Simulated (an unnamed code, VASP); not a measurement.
# Cross-check of GaAsH2 (honeycomb GaAs sheet capped with H on both sides) between VASP and the unnamed code, part 2 of 2

Aim: how closely do two programs agree when they are given the same cell, functional and k mesh? Of the first pair: The structure shown is the start of the unnamed-code relaxation below; VASP solves that cell, so the two are compared at the walk's first step.

VASP 6.6.1 and the unnamed code.

So far. Step 6 (unnamed code: relaxation, PBE): This is the run of step 2 again, met here at its other cell.

### 7. VASP: single point, PBE, cell relaxed in part, pair 2

Level of this step: PBE; plane waves and PAW (Ga_d, As, H) (VASP).

The same cell, functional, mesh and smearing now go to VASP, with its own data sets.

INCAR reads:

```
SYSTEM = GaAsH2
PREC = Accurate
ENCUT = 500
EDIFF = 1E-06
NELM = 120
ISMEAR = -1
SIGMA = 0.05
LREAL = .FALSE.
ALGO = Normal
GGA = PE
NBANDS = 16
LORBIT = 11
LWAVE = .FALSE.
LCHARG = .FALSE.
ISIF = 2
LASPH = .TRUE.
GGA_COMPAT = .FALSE.
EFERMI = MIDGAP
```

POSCAR reads:

```
GaAsH2
1.0
    4.0802042293     -0.0000002775      0.0000000000
   -2.0401018744      3.5335606540      0.0000000000
    0.0000000000      0.0000000000     16.6300000000
Ga As H
1 1 2
Direct
    0.3333333333      0.6666666667      0.5229106307
    0.6666666666      0.3333333334      0.4757933018
    0.3333333333      0.6666666667      0.6168967781
    0.6666666666      0.3333333334      0.3843992893
```

KPOINTS reads:

```
Automatic mesh
0
Gamma
7 7 1
0 0 0
```

Potentials, in the order of the species: Ga_d, As and H (PBE family, release 64).

Command:

```console
$ mpirun -np 1 vasp_std
```

Numbers of over 12 decimals in the logs are rounded to 6 here.

The log of the run:

```text
[... set-up lines as in an earlier step ...]
 entering main loop
       N       E                     dE             d eps       ncg     rms          rms(c)
DAV:   1     0.992465606831E+02    0.99247E+02   -0.82303E+03   256   0.985E+02
DAV:   2    -0.559646338022E+01   -0.10484E+03   -0.10338E+03   312   0.212E+02
DAV:   3    -0.147822545814E+02   -0.91858E+01   -0.91543E+01   336   0.684E+01
DAV:   4    -0.150465806957E+02   -0.26433E+00   -0.26426E+00   400   0.133E+01
[...]
DAV:  19    -0.143987926432E+02   -0.26681E-05   -0.83074E-08   288   0.217E-03    0.271E-04
DAV:  20    -0.143987976872E+02   -0.50440E-05   -0.30075E-07   288   0.161E-03    0.175E-04
DAV:  21    -0.143987979230E+02   -0.23588E-06   -0.11878E-08   256   0.531E-04
   1 F= -.14398798E+02 E0= -.14398798E+02  d E =-.626280E-08
```

From OUTCAR (step 7):

```text
  Total        0.0016658      0.0016658      0.0598666     -0.0000000      0.0000000      0.0000000
  in kB        0.0111313      0.0111313      0.4000447     -0.0000000      0.0000000      0.0000000
  external PRESSURE =       0.1407691 kB  Pullay stress =       0.0000000 kB

 POSITION                                       TOTAL-FORCE (eV/Angst)
 -----------------------------------------------------------------------------------
      0.00000      2.35571      8.69600         0.000000     -0.000000      0.028967
      2.04010      1.17785      7.91244        -0.000000      0.000000      0.071837
      0.00000      2.35571     10.25899         0.000000      0.000000     -0.019862
      2.04010      1.17785      6.39256         0.000000      0.000000     -0.080942
 -----------------------------------------------------------------------------------
    total drift:                                0.000000     -0.000001     -0.000326

  FREE ENERGIE OF THE ION-ELECTRON SYSTEM (eV)
  ---------------------------------------------------
  free  energy   TOTEN  =       -14.3987979230 eV

  energy  without entropy=      -14.3987979168  energy(sigma->0) =      -14.39879792

[... 1 part as in an earlier step ...]

[... 2 further parts left out ...]
[key lines of the parts left out:]
E-fermi :  -2.7139
```

### 8. Side by side

What differs besides the data sets and the points named for the pairs above, as far as they apply: the data sets hold 30 valence electrons in the unnamed code (on its PAW soft_1 files) and 20 in VASP; the cutoff is 420 eV in the unnamed code and 500 eV in VASP; the unnamed code's pressure holds a Pulay correction, VASP's none. Total energies have different zeros and are not compared.

Both answers:

```csv
quantity,unnamed code,VASP,difference
pressure (GPa),0.00,0.01,-0.02
gap on the k mesh (eV),1.664,1.661,+0.004
```

Forces (eV/Å; atoms numbered as in POSCAR):

```csv
atom,"unnamed code x, y, z","VASP x, y, z"
Ga1,"0.000, 0.000, -0.002","0.000, 0.000, 0.029"
As2,"0.000, 0.000, 0.002","0.000, 0.000, 0.072"
H3,"0.000, 0.000, 0.000","0.000, 0.000, -0.020"
H4,"0.000, 0.000, 0.000","0.000, 0.000, -0.081"
```

The forces differ by 33 meV/Å r.m.s., where the r.m.s. force is 0.001 eV/Å in the unnamed code and 0.033 eV/Å in VASP: the atoms lie near their places of rest in the unnamed code, so a percentage would say little (all taken over all components). A gap on the mesh is an upper bound, since the band edges may lie between its points. Where the cell holds vacuum, a pressure given here is an average over it and none of the material.

### 9. The unnamed code: relaxation, PBE

The two programs are compared at the cell with which this relaxation starts, whose forces are those of its first step.

The structure compared here is the start of the unnamed-code relaxation; VASP solves that cell, so the two are compared at the walk's first step.

input.yaml reads:

```yaml
crystal:
  lattice:
    - [4.244949, 0.0, 0.0]
    - [-2.122474, 3.676234, 0.0]
    - [0.0, 0.0, 16.63]
  atoms:
    - { symbol: Ga, position: [0.33333333, 0.66666667, 0.5175887] }
    - { symbol: As, position: [0.66666667, 0.33333333, 0.48150932] }
    - { symbol: H, position: [0.33333333, 0.66666667, 0.6095911] }
    - { symbol: H, position: [0.66666667, 0.33333333, 0.39131088] }
kpoints:
  mp_grid: { grid: [5, 5, 1] }
scf:
  occupations: { method: fermi_dirac, width: 0.05 }
  max_iter: 100
  lower_state_search: "off"
hamiltonian:
  xc: pbe
  pseudopotentials: { kind: paw, paw: { folder: soft_1 } }
relax:
  adjacent_minimum: "off"
  f_tol: 0.05
  max_steps: 40
  cell: { fix: [c, alpha, beta] }
```

Command:

```console
$ dft run input.yaml --threads 4 --pin off --max-ram 10240MiB --backend cpu --events-out ev --progress --plain --runs-dir out
```

The log of the run:

```text
[...]
Crystal: 4 atoms, lattice volume = 259.518 Å³
Basis set: ecut = 420 eV, 5053 PW (Γ), exchange–correlation on 60×60×240 points (8 copies of the dense FFT grid, shifted against one another)
Bands: 19, of which v1, the nominal top of the filled ones, is band 15 counted from 1 (14 counted from 0)
Symmetry: 6 space group operations
[...]
k-points: 5 of 25 (time reversal used)
[...]
--- Relaxed structure (6 steps of the walk, 6 accepted, 1 SCFs on fresh bases) ---
[...]
cell:  # Å, volume = 240.1188 Å³
    - [4.083210, -2.7767613193516945e-7, 0]
    - [-2.041605, 3.536163, 0]
    - [0, 0, 16.63]
  atoms:
    - { symbol: Ga, position: [0.333333, 0.666667, 0.522803] }
    - { symbol: As, position: [0.666667, 0.333333, 0.475882] }
    - { symbol: H, position: [0.333333, 0.666667, 0.616821] }
    - { symbol: H, position: [0.666667, 0.333333, 0.384494] }
[key lines of the parts left out:]
SCF converged after 7 iterations
Free energy (F): -8670.955713 eV
Fermi energy:    -1.950288 eV
P = ⅓ Tr σ = -0.0014 GPa (-0.014 kbar)
```

Run time: 4.4 s. Hardware: 4 threads of Intel Xeon Platinum 8375C at 2.90GHz (Ice Lake), shared host; peak memory 0.57 GiB.

### 10. VASP: single point, PBE, start cell, pair 3

The same cell, functional, mesh and smearing now go to VASP, with its own data sets.

Edit INCAR of step 7 so:

```diff
@@ -2,3 +2,3 @@
 PREC = Accurate
-ENCUT = 500
+ENCUT = 400
 EDIFF = 1E-06
```

POSCAR reads:

```
GaAsH2
1.0
    4.2449490000      0.0000000000      0.0000000000
   -2.1224740000      3.6762340000      0.0000000000
    0.0000000000      0.0000000000     16.6300000000
Ga As H
1 1 2
Direct
    0.3333333001      0.6666667573      0.5175886951
    0.6666666334      0.3333334240      0.4815093205
    0.3333333001      0.6666667573      0.6095911004
    0.6666666334      0.3333334240      0.3913108839
```

KPOINTS reads:

```
Automatic mesh
0
Gamma
5 5 1
0 0 0
```

Command:

```console
$ mpirun -np 1 vasp_std
```

The log of the run:

```text
[... set-up lines as in an earlier step ...]
 entering main loop
       N       E                     dE             d eps       ncg     rms          rms(c)
DAV:   1     0.792974129477E+02    0.79297E+02   -0.75036E+03   184   0.827E+02
DAV:   2    -0.760145343710E+01   -0.86899E+02   -0.85657E+02   192   0.188E+02
DAV:   3    -0.148083887014E+02   -0.72069E+01   -0.71876E+01   240   0.609E+01
DAV:   4    -0.150013806022E+02   -0.19299E+00   -0.19296E+00   208   0.109E+01
[...]
DAV:  19    -0.142468626632E+02   -0.50335E-05   -0.25737E-07   200   0.313E-03    0.274E-04
DAV:  20    -0.142468665590E+02   -0.38959E-05   -0.21522E-07   168   0.158E-03    0.209E-04
DAV:  21    -0.142468670314E+02   -0.47237E-06   -0.22048E-08   168   0.881E-04
   1 F= -.14246867E+02 E0= -.14246866E+02  d E =-.124381E-05
```

Hardware: 1 MPI rank of Intel Xeon at 2.80GHz (Skylake/Cascade Lake), shared host.

OUTCAR, selected parts (step 10):

```text
  Total       -1.2692621     -1.2692623      1.9741855     -0.0000002      0.0000000      0.0000000
  in kB       -7.8359926     -7.8359940     12.1879503     -0.0000011      0.0000000      0.0000000
  external PRESSURE =      -1.1613455 kB  Pullay stress =       0.0000000 kB

 POSITION                                       TOTAL-FORCE (eV/Angst)
 -----------------------------------------------------------------------------------
     -0.00000      2.45082      8.60750        -0.000000      0.000000      0.102155
      2.12247      1.22541      8.00750         0.000000     -0.000000     -0.108946
     -0.00000      2.45082     10.13750         0.000000     -0.000000      0.576079
      2.12247      1.22541      6.50750        -0.000000      0.000000     -0.569288
 -----------------------------------------------------------------------------------
    total drift:                                0.000215     -0.000214      0.002541

  FREE ENERGIE OF THE ION-ELECTRON SYSTEM (eV)
  ---------------------------------------------------
  free  energy   TOTEN  =       -14.2468670314 eV

  energy  without entropy=      -14.2468657876  energy(sigma->0) =      -14.24686641

[... 3 further parts left out ...]
[key lines of the parts left out:]
E-fermi :  -3.5040
```

### 11. Comparison

What differs besides the data sets and the points named for the pairs above, as far as they apply: the data sets hold 30 valence electrons in the unnamed code (on its PAW soft_1 files) and 20 in VASP. Total energies have different zeros and are not compared.

Forces (eV/Å; atoms numbered as in POSCAR):

```csv
atom,"unnamed code x, y, z","VASP x, y, z"
Ga1,"0.000, 0.000, 0.067","0.000, 0.000, 0.102"
As2,"0.000, 0.000, -0.195","0.000, 0.000, -0.109"
H3,"0.000, 0.000, 0.598","0.000, 0.000, 0.576"
H4,"0.000, 0.000, -0.470","0.000, 0.000, -0.569"
```

The forces differ by 40 meV/Å r.m.s., which is 16.8 % of the r.m.s. force of 0.238 eV/Å (both taken over all components). Where the cell holds vacuum, a pressure given here is an average over it and none of the material.

### 12. Results

```
r.m.s. force difference (single point, PBE, start cell, pair 1)           : 35 meV/Å
r.m.s. force difference (single point, PBE, cell relaxed in part, pair 2) : 33 meV/Å
r.m.s. force difference (single point, PBE, start cell, pair 3)           : 17 % of the r.m.s. force
```

In words: The r.m.s. force difference is 17 % of the r.m.s. force (single point, PBE, start cell, pair 3), beyond the 3 % picked in this series as the mark of a large difference. The data sets hold unlike numbers of valence electrons (30 in the unnamed code and 20 in VASP), so part of the differences may come from the potentials. Single point, PBE, start cell, pair 1, VASP with the data sets Ga_d, As_d and H and a cutoff of 520 eV: r.m.s. force difference goes from 35 to 22 meV/Å. What causes the difference of the single point, PBE, cell relaxed in part, pair 2 pair stays open here. What causes the difference of the single point, PBE, start cell, pair 3 pair stays open here. 1 further pair of this series is not shown here. Such differences can come from data sets, numerical settings and the points named under the comparisons, not from the functional's error against experiment.

[Lines on the potential files, build, host, timing and source positions are cut from VASP's logs without a mark.]

[Logs are printed without paths, hosts, clocks, repeated set-up lines and the standing remarks that a program may print on its own settings, such as how far it seeks lower states.]

[Hosts, paths, dates, database ids (printed as entryN), source tags and the programs' standing remarks are cut or masked in the printed files.]

[VASP runs that did not converge can be left out without a line of their own.]
